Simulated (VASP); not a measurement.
Computed with rev-vdW-DF2, VASP's PBE PAW potentials (set 64) (plane waves; VASP 6.6.1).

Input for VASP

KPOINTS:
```
k-points along high-symmetry lines
15
Line-mode
Reciprocal
  0.000000   0.000000   0.000000 ! GAMMA
 -0.500000  -0.500000   0.000000 ! X

 -0.500000  -0.500000   0.000000 ! X
 -0.375000  -0.375000   0.250000 ! U

 -0.375000   0.000000   0.375000 ! K
  0.000000   0.000000   0.000000 ! GAMMA

  0.000000   0.000000   0.000000 ! GAMMA
 -0.000000  -0.000000   0.500000 ! L

 -0.000000  -0.000000   0.500000 ! L
 -0.500000  -0.250000   0.250000 ! W

 -0.500000  -0.250000   0.250000 ! W
 -0.500000  -0.500000   0.000000 ! X
```

### POSCAR
```
HgTe
1
    0.0000000000     3.2979120958     3.2979120958
    3.2979120958     0.0000000000     3.2979120958
    3.2979120958     3.2979120958     0.0000000000
Hg Te
1 1
Direct
  0.0000000000   0.0000000000   0.0000000000
  0.2500000000   0.2500000000   0.2500000000
```

INCAR:
```
! general
SYSTEM   = HgTe
PREC     = Accurate
ENCUT    = 520   ! plane-wave cut-off (eV)
LREAL    = F
LASPH    = T
ICHARG   = 11   ! fixed density

! electronic loop
EDIFF    = 1E-7   ! SCF stop (eV)
NELM     = 100   ! most electronic steps
ALGO     = Normal   ! blocked Davidson
LMAXMIX  = 6

! smearing
ISMEAR   = 0
SIGMA    = 0.05

! functional
GGA      = MK
LUSE_VDW = T
AGGAC    = 0.0
PARAM1   = 0.1234568
PARAM2   = 0.7114
ZAB_VDW  = -1.8867

! output
LWAVE    = F
LCHARG   = F
LORBIT   = 11
```

POTCAR, in this order: Hg Te (PBE.64 set). Program: vasp_std. Read from the step before: CHGCAR.

The resulting files:

File OSZICAR:
```
       N       E                     dE             d eps       ncg     rms          rms(c)
DAV:   1     0.113261800283E+03    0.11326E+03   -0.81663E+03  2348   0.119E+03
DAV:   2     0.593490611875E+01   -0.10733E+03   -0.10199E+03  2585   0.268E+02
DAV:   3     0.145082176901E+01   -0.44841E+01   -0.43928E+01  2845   0.555E+01
DAV:   4     0.140103933555E+01   -0.49782E-01   -0.48923E-01  3217   0.525E+00
DAV:   5     0.140075010227E+01   -0.28923E-03   -0.28919E-03  2830   0.342E-01
DAV:   6     0.140074132682E+01   -0.87755E-05   -0.87754E-05  3335   0.413E-02
DAV:   7     0.140074124507E+01   -0.81750E-07   -0.81969E-07  2652   0.286E-03
   1 F= 0.14007412E+01 E0= 0.14023782E+01  d E =-.327389E-02
```

**OUTCAR**
```
 val. band max:        2.3660599943   @ k =   0.0000   0.0000   0.0000

 cond. band min:       2.4546226666   @ k =   0.0000   0.0000   0.0357



 k-point     1 :       0.0000    0.0000    0.0000
  band No.  band energies     occupation
      1      -9.2423      2.00000
      2      -4.6558      2.00000
      3      -4.6558      2.00000
      4      -4.6558      2.00000
      5      -4.1995      2.00000
      6      -4.1995      2.00000
      7       1.3791      2.00000
      8       2.3661      1.47813
      9       2.3661      1.47813
     10       2.3661      1.47813
     11       6.6678      0.00000
     12       6.6678      0.00000
     13       6.6678      0.00000

 k-point     2 :      -0.0357   -0.0357    0.0000
  band No.  band energies     occupation
      1      -9.2347      2.00000
      2      -4.6549      2.00000
      3      -4.6528      2.00000
      4      -4.6528      2.00000
      5      -4.2007      2.00000
      6      -4.1988      2.00000
      7       1.2281      2.00000
      8       2.3285      1.91159
      9       2.3285      1.91159
     10       2.5161      0.00031
     11       6.5757      0.00000
     12       6.7173      0.00000
     13       6.7173      0.00000

 k-point     3 :      -0.0714   -0.0714    0.0000
  band No.  band energies     occupation
      1      -9.2119      2.00000
      2      -4.6519      2.00000
      3      -4.6437      2.00000
      4      -4.6437      2.00000
      5      -4.2041      2.00000
      6      -4.1969      2.00000
      7       0.9101      2.00000
      8       2.2215      2.00000
      9       2.2215      2.00000
     10       2.8291      0.00000
     11       6.3563      0.00000
     12       6.8602      0.00000
     13       6.8602      0.00000

 k-point     4 :      -0.1071   -0.1071    0.0000
  band No.  band energies     occupation
      1      -9.1748      2.00000
      2      -4.6461      2.00000
      3      -4.6287      2.00000
      4      -4.6287      2.00000
...
```

The density is held fixed in this step, so its total energy and stress have no physical meaning. Unless said otherwise, spin-orbit coupling is left out, though it shifts the bands of the heavy elements here.

The compound is HgTe in the zinc blende structure. It was relaxed first, which changed the volume by +6 %. It has no gap at this level: bands 8 to 10 meet at Γ and are partly filled there. The "val. band max" and "cond. band min" lines count all three as valence bands at Γ, so their difference is not a band gap.
